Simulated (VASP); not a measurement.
## CuMo7: relaxation of cell and atoms with PBE

CuMo7:

```xyz
8
Lattice="6.3830 0.0000 0.0000 -3.1915 5.5279 0.0000 0.0000 0.0000 5.2414" Properties=species:S:1:pos:R:3 pbc="T T T"
Cu    0.0000    0.0000    0.0000
Mo   -1.5924    2.7659    0.0000
Mo    1.5924    2.7659    0.0000
Mo    0.0000    5.5239    0.0000
Mo    0.0000    1.8504    2.6207
Mo   -1.5890    4.6027    2.6207
Mo    1.5890    4.6027    2.6207
Mo    3.1915    1.8426    2.6207
```

The cell was built by a generator and needn't be a form met in nature.

* Program: VASP 6.6.1
* Task: relaxation of cell and atoms
* Functional: PBE
* Potentials or basis: VASP PAW PBE potentials, release 64 (Cu, Mo_sv)
* Cutoff: 520 eV
* k mesh: 3 × 3 × 3
* Occupations: gaussian, width 0.15 eV
* Spin: no spin polarisation
* Further INCAR settings: PREC = Normal; ALGO = Fast; EDIFF = 0.0001; IBRION = 2; EDIFFG = -0.08; NSW = 24; ISIF = 3

| Property | Result |
| --- | --- |
| Relaxed volume | 15.58 Å³/atom |
| Relaxed cell | a = 5.474 Å, b = 5.474 Å, c = 4.803 Å, α = 90.00°, β = 90.00°, γ = 120.00° |
| Space group after relaxing (to 0.05 Å) | P-6m2 (No. 187) |
| Energy gained by relaxing | 1313.3 meV/atom |
| Ionic steps | 23 |
| Pressure after relaxing | 0.4 GPa |
| Largest force after relaxing | 0.014 eV/Å |
| Band gap on the k mesh | none (metal or under the smearing width) |

Forces in eV/Å, atoms in the order of the input:
```
Cu   0.000  0.000  0.000
Mo   0.012  0.007  0.000
Mo  -0.012  0.007  0.000
Mo   0.000 -0.014  0.000
Mo   0.000  0.002  0.000
Mo   0.002 -0.001  0.000
Mo  -0.002 -0.001  0.000
Mo   0.000  0.000  0.000
```

Stress tensor (GPa, compression positive):
```
 0.58  0.00  0.00
 0.00  0.58  0.00
 0.00  0.00 -0.03
```

Step by step:
| step | energy change (eV) | largest force (eV/Å) | pressure (GPa) | volume (Å³) |
| --- | --- | --- | --- | --- |
| 1 | 0.0000 | 0.5289 | -37.53 | 184.94 |
| 2 | 541.0171 | 4.0727 | 485.88 | 74.54 |
| 3 | -4.1275 | 0.5609 | -26.01 | 162.61 |
| 4 | -7.3478 | 0.5940 | -29.30 | 151.32 |
| 5 | 259.3826 | 0.2449 | 66.58 | 108.45 |
| 6 | -32.0200 | 3.7621 | 349.16 | 133.82 |
| 7 | -7.6344 | 0.5979 | -28.39 | 149.73 |
| 8 | -8.9400 | 0.6078 | -22.55 | 141.63 |
| 9 | -9.4518 | 0.5976 | -18.12 | 137.69 |
| 10 | -9.6684 | 0.5944 | -15.18 | 135.75 |
| 11 | -9.7657 | 0.5899 | -14.61 | 134.78 |
| 12 | -10.4102 | 0.3583 | -4.30 | 127.20 |
| 13 | -10.4820 | 0.2234 | -0.45 | 124.83 |
| 14 | -10.4903 | 0.2239 | 3.42 | 123.75 |
| 15 | -10.4872 | 0.2262 | 1.04 | 124.29 |
| 16 | -10.4883 | 0.2274 | 1.60 | 124.09 |
| 17 | -10.4944 | 0.0587 | -2.21 | 126.05 |
| 18 | -10.5036 | 0.1142 | -0.48 | 125.14 |
| 19 | -10.5036 | 0.1032 | -1.49 | 125.28 |
| 20 | -10.5036 | 0.1137 | -0.76 | 125.21 |
| 21 | -10.5051 | 0.0222 | 0.86 | 124.43 |
| 22 | -10.5071 | 0.0379 | -0.98 | 124.73 |
| 23 | -10.5063 | 0.0144 | 0.38 | 124.62 |

Final structure:
```yaml
crystal:
  lattice:
    - [5.47374, 0.00000, 0.00000]
    - [-2.73687, 4.74040, 0.00000]
    - [0.00000, 0.00000, 4.80273]
  atoms:
    - { symbol: Cu, position: [0.00000, 0.00000, 0.00000] }
    - { symbol: Mo, position: [0.00913, 0.50457, 0.00000] }
    - { symbol: Mo, position: [0.49543, 0.50457, 0.00000] }
    - { symbol: Mo, position: [0.49544, 0.99087, 0.00000] }
    - { symbol: Mo, position: [0.16604, 0.33208, 0.50000] }
    - { symbol: Mo, position: [0.16604, 0.83396, 0.50000] }
    - { symbol: Mo, position: [0.66792, 0.83396, 0.50000] }
    - { symbol: Mo, position: [0.66667, 0.33333, 0.50000] }
```

Levels at points of the mesh, in eV from the Fermi level:
```tsv
k point	band 52	band 53	band 54	band 55	band 56	band 57	band 58	band 59
(0.00, 0.00, 0.00)	-0.54	-0.50	-0.22	-0.22	-0.18	0.47	0.67	0.67
```

Run time: 16 min on 1 thread of Intel(R) Xeon(R) 6975P-C (Granite Rapids) (shared host), peak memory 0.24 GiB.

Caveat: the k mesh is coarse (spacing up to 0.40 Å⁻¹), so the values aren't converged; the volume moved by over 15 % at a fixed basis, so the end points are rough; the relaxation stopped at a loose force limit of 0.08 eV/Å, so its end isn't a converged minimum.
